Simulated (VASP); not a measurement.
Method: PBE GGA, VASP's PBE PAW potentials (set 64) (plane waves; VASP 6.6.1).

The input files of a VASP run:

**INCAR**
```
NELM = 100
EDIFF = 1E-7
PREC = Accurate
LCHARG = .False.
LWAVE = .False.
SIGMA = 0.1   ! width (eV)
LASPH = .True.
SYSTEM = Mo
ALGO = Normal   ! blocked Davidson
GGA = PE   ! PBE
LREAL = .False.   ! projection in real space or not
LMAXMIX = 4
ISMEAR = 1
ISIF = 2
ENCUT = 480   ! plane-wave cut-off (eV)
```

File KPOINTS:
```
Automatic mesh
0
Gamma
16 16 16
0 0 0
```

File POSCAR:
```
Mo
1.0
 -1.5800013705   1.5800013705   1.5563013500
  1.5800013705  -1.5800013705   1.5563013500
  1.5800013705   1.5800013705  -1.5563013500
Mo
1
direct
  0.0000000000   0.0000000000   0.0000000000
```

POTCAR, in this order: Mo_sv (PBE.64 set). Program: vasp_std.

Output

### OSZICAR
```
       N       E                     dE             d eps       ncg     rms          rms(c)
DAV:   1     0.858218998877E+02    0.85822E+02   -0.79978E+03  7790   0.124E+03
DAV:   2    -0.103321350268E+02   -0.96154E+02   -0.92866E+02  8410   0.330E+02
DAV:   3    -0.115819633877E+02   -0.12498E+01   -0.12386E+01  8920   0.376E+01
DAV:   4    -0.115853804462E+02   -0.34171E-02   -0.34166E-02  8399   0.226E+00
DAV:   5    -0.115853974228E+02   -0.16977E-04   -0.16979E-04  8946   0.159E-01    0.149E+01
DAV:   6    -0.110142603242E+02    0.57114E+00   -0.10138E+00  8374   0.122E+01    0.409E+00
DAV:   7    -0.109372332662E+02    0.77027E-01   -0.20537E-01  9053   0.515E+00    0.923E-01
DAV:   8    -0.109335378672E+02    0.36954E-02   -0.39745E-03  8092   0.910E-01    0.171E-01
DAV:   9    -0.109336010056E+02   -0.63138E-04   -0.10214E-04  9051   0.139E-01    0.745E-02
DAV:  10    -0.109336086610E+02   -0.76554E-05   -0.11478E-05  8263   0.447E-02    0.749E-03
DAV:  11    -0.109336088923E+02   -0.23128E-06   -0.32780E-07  9148   0.624E-03    0.109E-03
DAV:  12    -0.109336087598E+02    0.13255E-06   -0.11182E-08  4658   0.133E-03    0.977E-05
DAV:  13    -0.109336087688E+02   -0.89995E-08   -0.56142E-10  4265   0.345E-04
   1 F= -.10933609E+02 E0= -.10933721E+02  d E =0.337274E-03
```

File OUTCAR:
```
------------------------ aborting loop because EDIFF is reached ----------------------------------------
  FORCE on cell =-STRESS in cart. coord.  units (eV):
  Direction    XX          YY          ZZ          XY          YZ          ZX
  --------------------------------------------------------------------------------------
  Total        0.2755239      0.2755239      0.8052060      0.0000000      0.0000000      0.0000000
  in kB       28.4054184     28.4054184     83.0135514      0.0000000      0.0000000      0.0000000
  external PRESSURE =      46.6081294 kB  Pullay stress =       0.0000000 kB
  volume of cell :       15.54
      direct lattice vectors                 reciprocal lattice vectors
    -1.580001371  1.580001371  1.556301350     0.000000000  0.316455422  0.321274540
     1.580001371 -1.580001371  1.556301350     0.316455422  0.000000000  0.321274540
     1.580001371  1.580001371 -1.556301350     0.316455422  0.316455422  0.000000000
 POSITION                                       TOTAL-FORCE (eV/Angst)
 -----------------------------------------------------------------------------------
      0.00000      0.00000      0.00000         0.000000      0.000000      0.000000
 -----------------------------------------------------------------------------------
    total drift:                                0.000000      0.000000      0.000000
  FREE ENERGIE OF THE ION-ELECTRON SYSTEM (eV)
  ---------------------------------------------------
  free  energy   TOTEN  =       -10.9336087688 eV

  energy  without entropy=      -10.9339460424  energy(sigma->0) =      -10.93372119
```
(Selected blocks of OUTCAR.)

The compound is Mo in the bcc structure. This cell was strained or had an atom moved on purpose.
